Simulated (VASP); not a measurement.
OSZICAR of a VASP run on SiRu (space group Pm-3m):

**OSZICAR**
```
       N       E                     dE             d eps       ncg     rms          rms(c)
DAV:   1     0.642228000080E+02    0.64223E+02   -0.77494E+03  1038   0.892E+02
DAV:   2    -0.176028878513E+02   -0.81826E+02   -0.79537E+02  1060   0.260E+02
DAV:   3    -0.187626201719E+02   -0.11597E+01   -0.11518E+01  1045   0.318E+01
DAV:   4    -0.187728151144E+02   -0.10195E-01   -0.10192E-01  1090   0.286E+00
DAV:   5    -0.187730550413E+02   -0.23993E-03   -0.23992E-03  1116   0.354E-01    0.169E+01
DAV:   6    -0.181921311375E+02    0.58092E+00   -0.36460E+00   935   0.214E+01    0.420E+00
DAV:   7    -0.180800889972E+02    0.11204E+00   -0.38487E-01   920   0.737E+00    0.391E+00
DAV:   8    -0.180547683870E+02    0.25321E-01   -0.52057E-02   960   0.187E+00    0.368E-01
DAV:   9    -0.180545665828E+02    0.20180E-03   -0.58223E-04  1070   0.208E-01    0.259E-01
DAV:  10    -0.180545076725E+02    0.58910E-04   -0.20390E-04  1060   0.178E-01    0.190E-02
DAV:  11    -0.180545036907E+02    0.39818E-05   -0.13570E-05  1065   0.462E-02    0.982E-03
DAV:  12    -0.180545034638E+02    0.22691E-06   -0.30455E-07   540   0.555E-03
   1 F= -.18054503E+02 E0= -.18050183E+02  d E =-.864098E-02
```

### Question
Which electronic solver shows in the log?

### Answer
It is blocked Davidson (ALGO = Normal, or the opening steps of other solvers). The INCAR had ALGO = Normal.

### Question
Can the final energy be trusted as converged?

### Answer
The calculation finished and met its thresholds. It stopped with EDIFF = 1E-6, NELM = 100 (LDA (Ceperley-Alder, Perdew-Zunger), plane waves, VASP's LDA PAW potentials (set 64)).

The structure comes from a computed database's SiRu entry (Pm-3m); how it stands against other phases isn't given here. The cell was not relaxed at this level.
